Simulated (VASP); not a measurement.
Method: PBE GGA, VASP's PBE PAW potentials (set 64) (plane waves; VASP).

VASP input:

### POSCAR
```
EuS
2.9380080
  0.0000000000   1.0000000597   1.0000000597
  1.0000000597   0.0000000000   1.0000000597
  1.0000000597   1.0000000597   0.0000000000
Eu S
1 1
Cart
  0.0000000000   0.0000000000   0.0000000000
  1.0000000597   1.0000000597   1.0000000597
```

### KPOINTS
```
Automatic mesh
0
Gamma
7 7 7
0 0 0
```

### INCAR
```
ALGO = Normal
EDIFF = 1E-6
ENCUT = 520
GGA = PE
ISMEAR = 0
LASPH = T
LCHARG = T
LMAXMIX = 6
LREAL = F
LWAVE = F
NELM = 100
PREC = Accurate
SIGMA = 0.05
SYSTEM = EuS
```

POTCAR, in this order: Eu_2 S (PBE.64 set). Program: vasp_std.

### Question
What will the output report for the number of irreducible k-points (NKPTS), largest plane-wave count, number of space-group operations, FFT grid (NGX, NGY, NGZ)?

### Answer

The number of irreducible k-points (NKPTS) is 20, the largest plane-wave count is 1380 and the number of space-group operations is 48. The FFT grid (NGX, NGY, NGZ) is 32 × 32 × 32.

The compound is EuS in the rock salt structure. It was relaxed first. The 4f electrons are frozen in the core of the lanthanide potential, so 4f levels, which can set the real gap, and their magnetism are missing.
